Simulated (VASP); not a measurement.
OSZICAR of a VASP run on AuCu3:

**OSZICAR**
```
       N       E                     dE             d eps       ncg     rms          rms(c)
DAV:   1    -0.695095732731E+02   -0.69510E+02   -0.67567E-04  2484   0.102E+00    0.107E-01
DAV:   2    -0.695099919540E+02   -0.41868E-03   -0.35210E-03  2452   0.241E+00    0.186E-01
DAV:   3    -0.695092172686E+02    0.77469E-03   -0.13552E-03  2220   0.147E+00    0.879E-03
DAV:   4    -0.695092256494E+02   -0.83808E-05   -0.75678E-05  2676   0.645E-02    0.655E-03
DAV:   5    -0.695092258225E+02   -0.17307E-06   -0.58757E-06  1848   0.285E-02
   1 F= -.69509226E+02 E0= -.69508145E+02  d E =-.324189E-02
```

Which electronic solver shows in the log?

It is blocked Davidson (ALGO = Normal, or the opening steps of other solvers). The INCAR had ALGO = Normal.

Can the final energy be trusted as converged?

The calculation finished and met its thresholds. It stopped with EDIFF = 1E-6, NELM = 100 (PBE GGA, plane waves, VASP's PBE PAW potentials (set 64)).

The cell is a thin slab with vacuum, built from Cu3Au (L1_2): (111) face.
